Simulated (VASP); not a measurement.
# Zr2ZnN2 (P6/mmm) in VASP: notebook

Runs on Zr2ZnN2. Level: PBE. Tasks: relaxation of cell and atoms.

Program: VASP 6.6.1. These are calculated values, not measurements. Logs are shortened: lines on timing, memory, paths and dates and some standing lists are left out, and cuts for length are marked.

## Step 1: Starting point

The structure is hexagonal, space group P6/mmm (No. 191). The conventional cell has a = 5.298 Å, b = 5.298 Å, c = 3.418 Å, α = 90.00°, β = 90.00°, γ = 120.00°. Zr (site symmetry -6m2) has 2 N at 1.71 Å as nearest neighbours. Around Zn (site symmetry 6/mmm) lie 6 N at 3.06 Å and 2 Zn at 3.42 Å and 12 Zr at 3.50 Å. N (site symmetry -6m2) has 2 Zr at 1.71 Å as nearest neighbours.

The cell was built by a generator and needn't be a form met in nature.

## Step 2: Relaxation of cell and atoms, PBE

INCAR

```
PREC = Normal ; ENCUT = 520
EDIFF = 1E-4 ; ISMEAR = 0
SIGMA = 0.15 ; LREAL = False
LASPH = True ; NELM = 60
ALGO = Fast ; ISIF = 3
LWAVE = False ; LCHARG = False
GGA = PE ; IBRION = 2
NSW = 24 ; EDIFFG = -0.08
```

KPOINTS

```
regular mesh
0
Gamma
  3 3 4
```

POSCAR

```
Zr2ZnN2
1.0
    5.2981725800      0.0000000000      0.0000000000
   -2.6490862900      4.5883520500      0.0000000000
    0.0000000000      0.0000000000      3.4175645100
Zr Zn N
2 1 2
Direct
    0.3333333300      0.6666666700      0.5000000000
    0.6666666700      0.3333333300      0.5000000000
    0.0000000000      0.0000000000      0.0000000000
    0.3333333300      0.6666666700      0.0000000000
    0.6666666700      0.3333333300      0.0000000000
```

Potentials or basis: VASP PAW PBE potentials, release 64 (Zr_sv, Zn, N).

Launch:

```console
$ cat potpaw_PBE.64/Zr_sv/POTCAR potpaw_PBE.64/Zn/POTCAR potpaw_PBE.64/N/POTCAR > POTCAR
$ mpirun -np 1 vasp_std > vasp.out
```

OUTCAR:

```text
PREC = Normal
   ENCUT = 520
   EDIFF = 1E-4
   ISMEAR = 0
   LREAL = False
   LASPH = True
   NELM = 60
   ISIF = 3
   GGA = PE
   IBRION = 2
   NSW = 24
   EDIFFG = -0.08

 ion  position               nearest neighbor table
   1  0.333  0.667  0.500-   4 1.71   4 1.71   2 3.06   2 3.06   2 3.06
   2  0.667  0.333  0.500-   5 1.71   5 1.71   1 3.06   1 3.06   1 3.06
   3  0.000  0.000  0.000-
   4  0.333  0.667  0.000-   1 1.71   1 1.71
   5  0.667  0.333  0.000-   2 1.71   2 1.71

  LATTYP: Found a hexagonal cell.
 ALAT       =     5.2981725800
 C/A-ratio  =     0.6450459018

  Lattice vectors:

 A1 = (   5.2981725800,   0.0000000000,   0.0000000000)
 A2 = (  -2.6490862900,   4.5883520500,   0.0000000000)
 A3 = (   0.0000000000,   0.0000000000,   3.4175645100)

Analysis of symmetry for initial positions (statically):
=====================================================================
 Subroutine PRICEL returns:
 Original cell was already a primitive cell.

 Routine SETGRP: Setting up the symmetry group for a
 hexagonal supercell.

 Subroutine GETGRP returns: Found 24 space group operations
 (whereof 24 operations were pure point group operations)
 out of a pool of 24 trial point group operations.

The static configuration has the point symmetry D_6h.

Analysis of symmetry for dynamics (positions and initial velocities):
=====================================================================
 Subroutine PRICEL returns:
 Original cell was already a primitive cell.

 Routine SETGRP: Setting up the symmetry group for a
 hexagonal supercell.

 Subroutine GETGRP returns: Found 24 space group operations
 (whereof 24 operations were pure point group operations)
 out of a pool of 24 trial point group operations.

The dynamic configuration has the point symmetry D_6h.

 Subroutine INISYM returns: Found 24 space group operations
 (whereof 24 operations are pure point group operations),
 and found     1 'primitive' translations

----------------------------------------------------------------------------------------

                                     Primitive cell

  volume of cell :      83.0806

  direct lattice vectors                    reciprocal lattice vectors
     5.298172580  0.000000000  0.000000000     0.188744324  0.108971586  0.000000000
    -2.649086290  4.588352050  0.000000000     0.000000000  0.217943172  0.000000000
     0.000000000  0.000000000  3.417564510     0.000000000  0.000000000  0.292606035

  length of vectors
     5.298172580  5.298172582  3.417564510     0.217943172  0.217943172  0.292606035

  position of ions in fractional coordinates (direct lattice)
     0.333333330  0.666666670  0.500000000
     0.666666670  0.333333330  0.500000000
     0.000000000  0.000000000  0.000000000
     0.333333330  0.666666670  0.000000000
     0.666666670  0.333333330  0.000000000

  ion indices of the primitive-cell ions
   primitive index   ion index
                 1           1
                 2           2
                 3           3
                 4           4
                 5           5

----------------------------------------------------------------------------------------

 KPOINTS: regular mesh

Automatic generation of k-mesh.
 Grid dimensions read from file:
 generate k-points for:    3    3    4

 Generating k-lattice:

  Cartesian coordinates                     Fractional coordinates (reciprocal lattice)
     0.062914775  0.036323862  0.000000000     0.333333333  0.000000000  0.000000000
     0.000000000  0.072647724  0.000000000     0.000000000  0.333333333  0.000000000
     0.000000000  0.000000000  0.073151509     0.000000000  0.000000000  0.250000000

  Length of vectors
     0.072647724  0.072647724  0.073151509

  Shift w.r.t. Gamma in fractional coordinates (k-lattice)
     0.000000000  0.000000000  0.000000000

 Subroutine IBZKPT returns following result:
 ===========================================

 Found      9 irreducible k-points:

 Following reciprocal coordinates:
            Coordinates               Weight
  0.000000  0.000000  0.000000      1.000000
  0.333333 -0.000000  0.000000      6.000000
  0.333333  0.333333  0.000000      2.000000
  0.000000  0.000000  0.250000      2.000000
  0.333333 -0.000000  0.250000     12.000000
  0.333333  0.333333  0.250000      4.000000
  0.000000  0.000000  0.500000      1.000000
  0.333333 -0.000000  0.500000      6.000000
  0.333333  0.333333  0.500000      2.000000
   k-points           NKPTS =      9   k-points in BZ     NKDIM =      9   number of bands    NBANDS=     27
   number of dos      NEDOS =    301   number of ions     NIONS =      5
   total plane-waves  NPLWV =  18000
   dimension x,y,z NGX =    30 NGY =   30 NGZ =   20
   dimension x,y,z NGXF=    60 NGYF=   60 NGZF=   40
   ions per type =               2   1   2
   NGX,Y,Z   is equivalent  to a cutoff of   9.41,  9.41,  9.73 a.u.
   NGXF,Y,Z  is equivalent  to a cutoff of  18.83, 18.83, 19.46 a.u.
 SYSTEM =  unknown system
   PREC   = normal    normal or accurate (medium, high low for compatibility)
   ISTART =      0    job   : 0-new  1-cont  2-samecut
   ICHARG =      2    charge: 1-file 2-atom 10-const
   ISPIN  =      1    spin polarized calculation?
   LNONCOLLINEAR =      F non collinear calculations
   LSORBIT =      F    spin-orbit coupling
   LASPH  =      T    aspherical Exc in radial PAW
   ENCUT  =  520.0 eV  38.22 Ry    6.18 a.u.   9.85  9.85  6.35*2*pi/ulx,y,z
   NELM   =     60;   NELMIN=  2; NELMDL= -5     # of ELM steps
   EDIFF  = 0.1E-03   stopping-criterion for ELM
   LREAL  =      F    real-space projection
   EDIFFG = -.8E-01   stopping-criterion for IOM
   NSW    =     24    number of steps for IOM
   IBRION =      2    ionic relax: 0-MD 1-quasi-New 2-CG
   NFREE  =      1    steps in history (QN), initial steepest desc. (CG)
   ISIF   =      3    stress and relaxation
   ISYM   =      2    0-nonsym 1-usesym 2-fastsym
   POTIM  = 0.5000    time-step for ionic-motion
   TEBEG  =    0.0;   TEEND  =   0.0 temperature during run
   PSTRESS=    0.0 pullay stress
   NELECT =      46.0000    total number of electrons
   NUPDOWN=      -1.0000    fix difference up-down
   EMIN   =  10.00;   EMAX   =-10.00  energy-range for DOS
   EFERMI =   0.00;   METHOD = LEGACY
   ISMEAR =     0;   SIGMA  =   0.15  broadening in eV -4-tet -1-fermi 0-gaus
   EFERMI_NEDOS =   21; number of points for ismear=-14 and -15
   IALGO  =     68    algorithm
   IMIX   =      4    mixing-type and parameters
     AMIX     =   0.40;   BMIX     =  1.00
     AMIX_MAG =   1.60;   BMIX_MAG =  1.00
  volume/ion in A,a.u.               =      16.62       112.13
  Fermi-wavevector in a.u.,A,eV,Ry     =   1.344294  2.540347 24.587446  1.807126
  Thomas-Fermi vector in A             =   2.472299
   LORBIT       =      0    0 simple, 1 ext, 2 COOP (PROOUT), +10 PAW based schemes
   GGA     = PE    functional components
   LHFCALC =     F    Hartree Fock is set to
   AEXX    =    0.0000 exact exchange contribution
   IVDW    =     0    specifies the selected vdW correction
   LEPSILON=     F    determine dielectric tensor
   LRPA    =     F    only Hartree local field effects (RPA)
 conjugate gradient relaxation of ions
 non-spin polarized calculation
 RMM-DIIS sequential band-by-band and
 Gauss-broadening in eV      SIGMA  =   0.15
  energy-cutoff  :      520.00
  volume of cell :       83.08
 maximum number of plane-waves:      2250
   NGX = 19   NGY = 19   NGZ = 13

--------------------------------------- Ionic step        1  -------------------------------------------

 number of electron      46.0000051 magnetization

 Free energy of the ion-electron system (eV)
  ---------------------------------------------------
  ext. energy  EPLUGINS =         0.00000000
  ---------------------------------------------------
  free energy    TOTEN  =       -26.41524542 eV

  energy without entropy =      -26.38093854  energy(sigma->0) =      -26.39809198

 E-fermi :   6.0190     XC(G=0): -10.5859

 val. band max:        5.9289110466   @ k =   0.3333  -0.0000   0.2500
 cond. band min:       6.1395051182   @ k =   0.3333   0.3333   0.2500
 fundamental gap:      0.2105940716
 Fermi energy:         6.0190313261
[... 306 lines left out ...]
--------------------------------------- Ionic step        2  -------------------------------------------

 number of electron      45.9999642 magnetization

------------------------ aborting loop EDIFF was not reached (unconverged)  ----------------------------

  FORCE on cell =-STRESS in cart. coord.  units (eV):
  Direction    XX          YY          ZZ          XY          YZ          ZX
  --------------------------------------------------------------------------------------
  -------------------------------------------------------------------------------------
  Total       17.8945345     17.8945345    -11.9045534      0.0000000     -0.0000000      0.0000000
  in kB      189.1766059    189.1766061   -125.8520026      0.0000000     -0.0000000      0.0000000
  external PRESSURE =      84.1670698 kB  Pullay stress =       0.0000000 kB
[... 26 lines left out ...]
--------------------------------------- Ionic step        3  -------------------------------------------

 number of electron      45.9999720 magnetization

------------------------ aborting loop EDIFF was not reached (unconverged)  ----------------------------

  FORCE on cell =-STRESS in cart. coord.  units (eV):
  Direction    XX          YY          ZZ          XY          YZ          ZX
  --------------------------------------------------------------------------------------
  -------------------------------------------------------------------------------------
  Total      -11.2242122    -11.2242123    -30.6779086      0.0000000      0.0000000     -0.0000000
  in kB     -125.9537582   -125.9537584   -344.2555971      0.0000000      0.0000000     -0.0000000
  external PRESSURE =    -198.7210379 kB  Pullay stress =       0.0000000 kB
[... 420 lines left out ...]
--------------------------------------- Ionic step        7  -------------------------------------------

 number of electron      46.0000077 magnetization

 Free energy of the ion-electron system (eV)
  ---------------------------------------------------
  ext. energy  EPLUGINS =         0.00000000
  ---------------------------------------------------
  free energy    TOTEN  =       -31.41117170 eV

  energy without entropy =      -31.31225544  energy(sigma->0) =      -31.36171357

 E-fermi :   4.2211     XC(G=0):  -9.9105

 val. band max:        4.1738920307   @ k =   0.3333  -0.0000   0.0000
 cond. band min:       4.2240020812   @ k =   0.3333   0.3333   0.0000
 fundamental gap:      0.0501100505
 Fermi energy:         4.2210879422
[... 300 lines left out ...]
  FREE ENERGIE OF THE ION-ELECTRON SYSTEM (eV)
  ---------------------------------------------------
  free  energy   TOTEN  =       -31.4111716971 eV

  energy  without entropy=      -31.3122554405  energy(sigma->0) =      -31.36171357

 reached required accuracy - stopping structural energy minimisation
```

Run time: 2.2 min. Hardware: 1 thread of AMD EPYC 9R14 (Zen 4), shared host; peak memory 0.14 GiB.

Results:

```yaml
Free_energy: -31.4112 eV
Relaxed_volume: 19.93 Å³/atom
Relaxed_cell: a = 5.342 Å, b = 5.342 Å, c = 4.032 Å, α = 90.00°, β = 90.00°, γ = 120.00°
Space_group_after_relaxing_to_0.05_Å: P6/mmm (No. 191)
Energy_gained_by_relaxing: 999.2 meV/atom
Ionic_steps: 7
Pressure_after_relaxing: -0.1 GPa
Band_gap_on_the_k_mesh: none (metal or under the smearing width)
```

Stress tensor (GPa, compression positive):
```
-0.35  0.00  0.00
 0.00 -0.35  0.00
 0.00  0.00  0.45
```

The path:
```tsv
step	energy change (eV)	largest force (eV/Å)	pressure (GPa)	volume (Å³)
1	0.0000	0.0000	51.67	83.08
2	61.2814	0.0000	8.42	151.55
3	5.0752	0.0000	-19.87	142.78
4	-0.5896	0.0000	-21.05	124.18
5	-4.7979	0.0000	-5.08	103.25
6	-4.9071	0.0000	0.69	99.32
7	-4.9959	0.0000	-0.09	99.65
```

Final structure:
```
Zr Zn N
1.0
     5.34243    0.00000    0.00000
    -2.67121    4.62668    0.00000
     0.00000    0.00000    4.03154
Zr Zn N
2 1 2
Direct
  0.33333 0.66667 0.50000
  0.66667 0.33333 0.50000
  0.00000 0.00000 0.00000
  0.33333 0.66667 0.00000
  0.66667 0.33333 0.00000
```

Levels at points of the mesh, in eV from the Fermi level:
| k point | band 21 | band 22 | band 23 | band 24 | band 25 | band 26 |
| --- | --- | --- | --- | --- | --- | --- |
| (0.00, 0.00, 0.00) | -0.30 | 0.29 | 1.10 | 1.14 | 1.26 | 1.27 |
| (0.00, 0.00, 0.50) | -2.15 | -2.15 | -1.55 | 0.75 | 0.99 | 0.99 |

Caveat: the k mesh is coarse (spacing up to 0.46 Å⁻¹), so the values aren't converged; the volume moved by over 15 % at a fixed basis, so the end points are rough; the relaxation stopped at a loose force limit of 0.08 eV/Å, so its end isn't a converged minimum.

(Part 1 of 2 ends here.)
